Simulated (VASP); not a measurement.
# Settings for MgCl₂: dipole of a molecule

MgCl₂, molecule in box, 3 atoms in the cell. HSE06; PAW potentials Cl, Mg (PBE set). VASP 6.6.1.

Wanted: dipole moment within 0.02 D; HOMO under the vacuum level within 0.05 eV; forces within 0.02 eV/Å.

Starting geometry: molecule relaxed first with PBE.

POSCAR of the starting run:
```
MgCl2
1.0
   14.1500000000      0.0000000000      0.0000000000
    0.0000000000     14.1500000000      0.0000000000
    0.0000000000      0.0000000000     14.1500000000
Cl Mg
2 1
Direct
    0.5331900298      0.6465944240      0.5336343078
    0.4668099702      0.3534055760      0.4663656922
    0.4998582983      0.5000392557      0.4999670438
```

The series start from vacuum between images (Å): 10; correction: IDIPOL 4 with LDIPOL; Cutoff ENCUT (eV): 340; SCF threshold EDIFF (eV): 1e-6; PREC: Accurate; LREAL: .FALSE.; ALGO: All; program: vasp_gam; NCORE: 1. Each series keeps the choices made before it, and each single choice may use up half of a tolerance.

## Vacuum between images (Å)

| Vacuum between images (Å) | Dipole moment (D) | HOMO under the vacuum level (eV) | Forces, largest deviation (eV/Å) | SCF iterations | Time (s) |
|---|---|---|---|---|---|
| 4 | 0.010 | 8.529 | 0.055 | 18 | 28 |
| 6 | 0.010 | 8.583 | 0.009 | 18 | 48 |
| 8 | 0.010 | 8.592 | 0.004 | 18 | 84 |
| 10 | 0.010 | 8.596 | 0.003 | 18 | 124 |
| 12 | 0.010 | 8.598 | 0.004 | 18 | 146 |
| 15 (reference) | 0.010 | 8.599 | 0.000 | 18 | 240 |

## Correction

| Correction | Dipole moment (D) | HOMO under the vacuum level (eV) | Forces, largest deviation (eV/Å) | SCF iterations | Time (s) |
|---|---|---|---|---|---|
| IDIPOL 4 with LDIPOL | 0.010 | 8.583 | 0.000 | 18 | 48 |
| IDIPOL 4 alone | 0.011 | 8.583 | 0.000 | 18 | 48 |
| IDIPOL 4, no DIPOL | 0.010 | 8.583 | 0.000 | 18 | 54 |

## Cutoff ENCUT (eV)

| Cutoff ENCUT (eV) | Dipole moment (D) | HOMO under the vacuum level (eV) | Forces, largest deviation (eV/Å) | SCF iterations | Time (s) |
|---|---|---|---|---|---|
| 210 | 0.010 | 8.576 | 0.107 | 18 | 33 |
| 260 | 0.010 | 8.582 | 0.038 | 18 | 41 |
| 300 | 0.010 | 8.583 | 0.009 | 18 | 43 |
| 340 | 0.010 | 8.583 | 0.002 | 18 | 48 |
| 390 | 0.010 | 8.583 | 0.001 | 18 | 59 |
| 470 (reference) | 0.010 | 8.584 | 0.000 | 18 | 67 |

## SCF threshold EDIFF (eV)

| SCF threshold EDIFF (eV) | Dipole moment (D) | HOMO under the vacuum level (eV) | Forces, largest deviation (eV/Å) | SCF iterations | Time (s) |
|---|---|---|---|---|---|
| 0.001 | 0.010 | 8.584 | 0.013 | 13 | 37 |
| 0.0001 | 0.010 | 8.583 | 0.001 | 15 | 32 |
| 1e-5 | 0.010 | 8.583 | 0.002 | 17 | 37 |
| 1e-6 | 0.010 | 8.583 | 0.001 | 18 | 43 |
| 1e-7 (reference) | 0.010 | 8.583 | 0.000 | 20 | 46 |

## PREC

| PREC | Dipole moment (D) | HOMO under the vacuum level (eV) | Forces, largest deviation (eV/Å) | SCF iterations | Time (s) |
|---|---|---|---|---|---|
| Accurate | 0.010 | 8.583 | 0.000 | 15 | 32 |
| Normal | 0.010 | 8.583 | 0.000 | 15 | 27 |

## LREAL

| LREAL | Dipole moment (D) | HOMO under the vacuum level (eV) | Forces, largest deviation (eV/Å) | SCF iterations | Time (s) |
|---|---|---|---|---|---|
| .FALSE. | 0.010 | 8.583 | 0.000 | 15 | 32 |
| Auto | 0.010 | 8.583 | 0.001 | 15 | 39 |

## ALGO

| ALGO | Dipole moment (D) | HOMO under the vacuum level (eV) | Forces, largest deviation (eV/Å) | SCF iterations | Time (s) |
|---|---|---|---|---|---|
| All | 0.010 | 8.583 | 0.000 | 15 | 32 |
| Damped | 0.014 | 8.584 | 0.002 | 18 | 31 |
| Normal | 0.010 | 8.583 | 0.002 | 36 | 48 |

## Program

| Program | Dipole moment (D) | HOMO under the vacuum level (eV) | Forces, largest deviation (eV/Å) | SCF iterations | Time (s) |
|---|---|---|---|---|---|
| vasp_gam | 0.010 | 8.583 | 0.000 | 15 | 32 |
| vasp_std | 0.010 | 8.583 | 0.000 | 15 | 37 |

## NCORE

| NCORE | Dipole moment (D) | HOMO under the vacuum level (eV) | Forces, largest deviation (eV/Å) | SCF iterations | Time (s) |
|---|---|---|---|---|---|
| 1 | 0.010 | 8.583 | 0.000 | 15 | 32 |
| 2 | 0.010 | 8.583 | 0.000 | 15 | 39 |
| 4 | 0.010 | 8.583 | 0.000 | 15 | 37 |

## Question

The rows run from the loosest to the tightest. For each series: choose the loosest value from which every tighter one stays within half of the tolerance; for a choice without an order, such as the algorithm, keep the first row unless others stay within half of the tolerance and are at least 30 % faster, and then take the fastest.

## Answer

- vacuum between images (Å): 6
- correction: IDIPOL 4 with LDIPOL
- Cutoff ENCUT (eV): 300
- SCF threshold EDIFF (eV): 0.0001
- PREC: Accurate
- LREAL: .FALSE.
- ALGO: All
- program: vasp_gam
- NCORE: 1

## All choices together

| Input | Dipole moment (D) | HOMO under the vacuum level (eV) | Forces, largest deviation (eV/Å) | Time (s) |
|---|---|---|---|---|
| program defaults, 6 A between images, energy correction only (naive) | 0.012 | 8.577 | 0.030 | 15 |
| chosen settings | 0.010 | 8.583 | 0.011 | 32 |
| reference settings throughout | 0.010 | 8.600 | 0.000 | 514 |

The tolerance is met.

Values of the reference run: Forces: -0.038, -0.168, -0.038, 0.037, 0.169, 0.038, 0.002, 0.000, 0.000 eV/Å.

## The input

INCAR:
```
SYSTEM = MgCl2
ALGO = All
DIPOL = 0.5 0.5 0.5
EDIFF = 1E-4
ENCUT = 300
GGA = PE
HFSCREEN = 0.2
IDIPOL = 4
ISEARCH = 1
ISMEAR = 0
ISYM = 0
LASPH = .TRUE.
LCHARG = .FALSE.
LDIPOL = .TRUE.
LHFCALC = .TRUE.
LREAL = .FALSE.
LVHAR = .TRUE.
LWAVE = .FALSE.
NELM = 120
PREC = Accurate
PRECFOCK = Fast
SIGMA = 0.01
```

KPOINTS:
```
Automatic mesh
0
Gamma
  1 1 1
  0 0 0
```

POSCAR:
```
MgCl2
1.0
   10.1500000000      0.0000000000      0.0000000000
    0.0000000000     10.1500000000      0.0000000000
    0.0000000000      0.0000000000     10.1500000000
Cl Mg
2 1
Direct
    0.5462698445      0.7043656256      0.5468892074
    0.4537301555      0.2956343744      0.4531107926
    0.4998024553      0.5000547259      0.4999540561
```

Commands:
```
cat potpaw_PBE.64/Cl/POTCAR potpaw_PBE.64/Mg/POTCAR > POTCAR
mpirun -np 4 vasp_gam > vasp.out
```

The chosen input took VASP 6.6.1 32 s on 4 cores (AMD EPYC 7R43 (Zen 3)), a shared host.

## An input that fails: centre for the dipole at the corner of the box

It runs to its end, but against the starting run it is off by 0.028 D in the dipole moment, 0.000 eV in the homo under the vacuum level, 0.005 eV/Å in the forces.

Changed tags against the starting input:
```
- DIPOL = 0.5 0.5 0.5
+ DIPOL = 0.0 0.0 0.0
```
